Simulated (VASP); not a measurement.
Method: PBE GGA, VASP's PBE PAW potentials (set 64) (plane waves; VASP).

VASP input:

**KPOINTS**
```
kpoints
0
gamma
9 9 9
```

POSCAR:
```
NiSi2
1.0
  0.0000000000   2.7050000000   2.7050000000
  2.7050000000   0.0000000000   2.7050000000
  2.7050000000   2.7050000000   0.0000000000
Si Ni
2 1
Cart
  1.3525000000   1.3525000000   1.3525000000
  4.0575000000   4.0575000000   4.0575000000
  0.0000000000   0.0000000000   0.0000000000
```

### INCAR
```
ALGO = Normal
SIGMA = 0.1
PREC = Accurate
NSW = 60   # most ionic steps
LCHARG = .False.
ISMEAR = 1
LREAL = .False.   # projection in real space or not
LASPH = .True.
SYSTEM = NiSi2
ISIF = 3
NELM = 100   # most electronic steps
EDIFFG = -0.02   # ionic stop
GGA = PE   # PBE
LMAXMIX = 4   # l cut-off of mixed one-centre charges
EDIFF = 1E-6   # SCF stop (eV)
LWAVE = .False.
IBRION = 2   # conjugate gradients
ENCUT = 400   # plane-wave cut-off (eV)
```

POTCAR, in this order: Si Ni (PBE.64 set). Program: vasp_std.

The resulting files:

### OSZICAR
```
       N       E                     dE             d eps       ncg     rms          rms(c)
DAV:   1     0.586060483187E+02    0.58606E+02   -0.67452E+03   918   0.113E+03
DAV:   2    -0.162218337899E+02   -0.74828E+02   -0.70762E+02   960   0.225E+02
DAV:   3    -0.193307634165E+02   -0.31089E+01   -0.30424E+01  1160   0.515E+01
DAV:   4    -0.193946320037E+02   -0.63869E-01   -0.63569E-01  1098   0.718E+00
DAV:   5    -0.193964045097E+02   -0.17725E-02   -0.17722E-02  1182   0.120E+00    0.164E+01
DAV:   6    -0.240779440654E+02   -0.46815E+01   -0.53735E+01   990   0.183E+02    0.251E+01
DAV:   7    -0.174755238606E+02    0.66024E+01   -0.16019E+01  1103   0.114E+02    0.400E+00
DAV:   8    -0.174077926665E+02    0.67731E-01   -0.22572E+00  1328   0.257E+01    0.259E+00
DAV:   9    -0.173644117561E+02    0.43381E-01   -0.25995E-01  1127   0.103E+01    0.548E-01
DAV:  10    -0.173638048699E+02    0.60689E-03   -0.73609E-03  1279   0.146E+00    0.278E-01
DAV:  11    -0.173638759681E+02   -0.71098E-04   -0.80594E-04  1153   0.317E-01    0.316E-02
DAV:  12    -0.173639078290E+02   -0.31861E-04   -0.51066E-05  1189   0.119E-01    0.232E-02
DAV:  13    -0.173639091195E+02   -0.12904E-05   -0.28503E-05  1099   0.112E-01    0.875E-03
DAV:  14    -0.173639094176E+02   -0.29818E-06   -0.15954E-06   857   0.112E-02
   1 F= -.17363909E+02 E0= -.17364201E+02  d E =-.173639E+02
       N       E                     dE             d eps       ncg     rms          rms(c)
DAV:   1    -0.177916859203E+02   -0.42778E+00   -0.39444E+00   990   0.440E+01    0.619E+00
DAV:   2    -0.186903279562E+02   -0.89864E+00   -0.88157E+00  1214   0.799E+01    0.107E+01
DAV:   3    -0.173864016273E+02    0.13039E+01   -0.47861E+00  1067   0.522E+01    0.166E+00
DAV:   4    -0.173738855824E+02    0.12516E-01   -0.15219E-01  1071   0.580E+00    0.739E-01
DAV:   5    -0.173686695539E+02    0.52160E-02   -0.82211E-03  1450   0.167E+00    0.207E-01
DAV:   6    -0.173683241899E+02    0.34536E-03   -0.66208E-04  1352   0.390E-01    0.572E-02
DAV:   7    -0.173683251401E+02   -0.95023E-06   -0.36776E-05  1384   0.734E-02    0.122E-02
DAV:   8    -0.173683248096E+02    0.33048E-06   -0.19598E-06   806   0.168E-02
   2 F= -.17368325E+02 E0= -.17368641E+02  d E =-.441539E-02
       N       E                     dE             d eps       ncg     rms          rms(c)
DAV:   1    -0.174508062935E+02   -0.82481E-01   -0.68099E-01  1015   0.180E+01    0.272E+00
DAV:   2    -0.176291063958E+02   -0.17830E+00   -0.18551E+00  1081   0.350E+01    0.440E+00
DAV:   3    -0.173733177818E+02    0.25579E+00   -0.78522E-01  1096   0.249E+01    0.311E-01
DAV:   4    -0.173742776579E+02   -0.95988E-03   -0.29287E-02  1073   0.138E+00    0.315E-01
DAV:   5    -0.173732248384E+02    0.10528E-02   -0.24934E-03  1183   0.124E+00    0.531E-02
DAV:   6    -0.173732312507E+02   -0.64123E-05   -0.15207E-04  1201   0.127E-01    0.212E-02
DAV:   7    -0.173732341012E+02   -0.28505E-05   -0.83402E-06  1219   0.306E-02    0.686E-03
DAV:   8    -0.173732332902E+02    0.81100E-06   -0.52642E-07   605   0.167E-02
   3 F= -.17373233E+02 E0= -.17373532E+02  d E =-.932387E-02
```

### OUTCAR
```
------------------------ aborting loop because EDIFF is reached ----------------------------------------
  FORCE on cell =-STRESS in cart. coord.  units (eV):
  Direction    XX          YY          ZZ          XY          YZ          ZX
  --------------------------------------------------------------------------------------
  Total        0.0060843      0.0060843      0.0060843     -0.0000000      0.0000000     -0.0000000
  in kB        0.2407247      0.2407247      0.2407247     -0.0000000      0.0000000     -0.0000000
  external PRESSURE =       0.2407247 kB  Pullay stress =       0.0000000 kB
  volume of cell :       40.50
      direct lattice vectors                 reciprocal lattice vectors
     0.000000000  2.725574373  2.725574373    -0.183447572  0.183447572  0.183447572
     2.725574373 -0.000000000  2.725574373     0.183447572 -0.183447572  0.183447572
     2.725574373  2.725574373  0.000000000     0.183447572  0.183447572 -0.183447572
 POSITION                                       TOTAL-FORCE (eV/Angst)
 -----------------------------------------------------------------------------------
      1.36279      1.36279      1.36279        -0.000000      0.000000     -0.000000
      4.08836      4.08836      4.08836        -0.000000      0.000000     -0.000000
      0.00000      0.00000      0.00000         0.000000     -0.000000      0.000000
 -----------------------------------------------------------------------------------
    total drift:                               -0.000000     -0.000000      0.000000
  FREE ENERGIE OF THE ION-ELECTRON SYSTEM (eV)
  ---------------------------------------------------
  free  energy   TOTEN  =       -17.3732332902 eV

  energy  without entropy=      -17.3741303228  energy(sigma->0) =      -17.37353230

 reached required accuracy - stopping structural energy minimisation
```
(Selected blocks of OUTCAR.)

CONTCAR:
```
NiSi2
   1.00000000000000
     0.0000000000000000    2.7255743733221927    2.7255743733221927
     2.7255743733221927   -0.0000000000000000    2.7255743733221927
     2.7255743733221927    2.7255743733221927    0.0000000000000000
  Si              Ni
     2     1
Direct
     0.2500000000000000    0.2500000000000000    0.2500000000000000
     0.7500000000000000    0.7500000000000000    0.7500000000000000
     0.0000000000000000    0.0000000000000000    0.0000000000000000
```

OUTCAR:
```
 val. band max:       10.0006905794   @ k =   0.3333   0.2222   0.0000

 cond. band min:      10.1758091296   @ k =  -0.4444   0.4444   0.1111


 Fermi energy:        10.1255248954

 k-point     1 :       0.0000    0.0000    0.0000
  band No.  band energies     occupation
      1      -3.5275      2.00000
      2       5.0516      2.00000
      3       5.0516      2.00000
      4       5.0516      2.00000
      5       6.7190      2.00000
      6       6.7190      2.00000
      7       9.5982      2.00000
      8      11.7601     -0.00000
      9      11.7601     -0.00000
     10      11.7601     -0.00000
     11      12.4130      0.00000
     12      12.4130      0.00000
     13      12.4130      0.00000

 k-point     2 :       0.1111    0.0000    0.0000
  band No.  band energies     occupation
      1      -3.3480      2.00000
      2       4.6687      2.00000
      3       5.1081      2.00000
      4       5.1081      2.00000
      5       6.6873      2.00000
      6       6.6873      2.00000
      7       9.3309      2.00000
      8      10.6342     -0.00000
      9      11.0770     -0.00000
     10      11.0770     -0.00000
     11      13.0153      0.00000
     12      13.0153      0.00000
     13      13.9257      0.00000

 k-point     3 :       0.2222    0.0000    0.0000
  band No.  band energies     occupation
      1      -2.8150      2.00000
      2       3.6515      2.00000
      3       5.2507      2.00000
      4       5.2507      2.00000
      5       6.6412      2.00000
      6       6.6412      2.00000
      7       8.0180      2.00000
      8      10.2122     -0.01039
      9      10.2122     -0.01039
     10      10.9221     -0.00000
     11      12.6827      0.00000
     12      12.6827      0.00000
     13      13.6484      0.00000

 k-point     4 :       0.3333    0.0000    0.0000
  band No.  band energies     occupation
      1      -1.9475      2.00000
      2       2.2370      2.00000
      3       5.3962      2.00000
...
```

Energy and stress use the plane-wave basis of the starting cell.

The compound is NiSi2 in the fluorite structure. This run relaxes it. Symmetry was kept, so distortions that lower it aren't found. This is the first pass, from the unrelaxed starting cell. The result is a metal: the band maximum and minimum printed around the Fermi energy don't mark a gap, since band 9 crosses it. The run is not spin-polarised, so no magnetic state was tried.
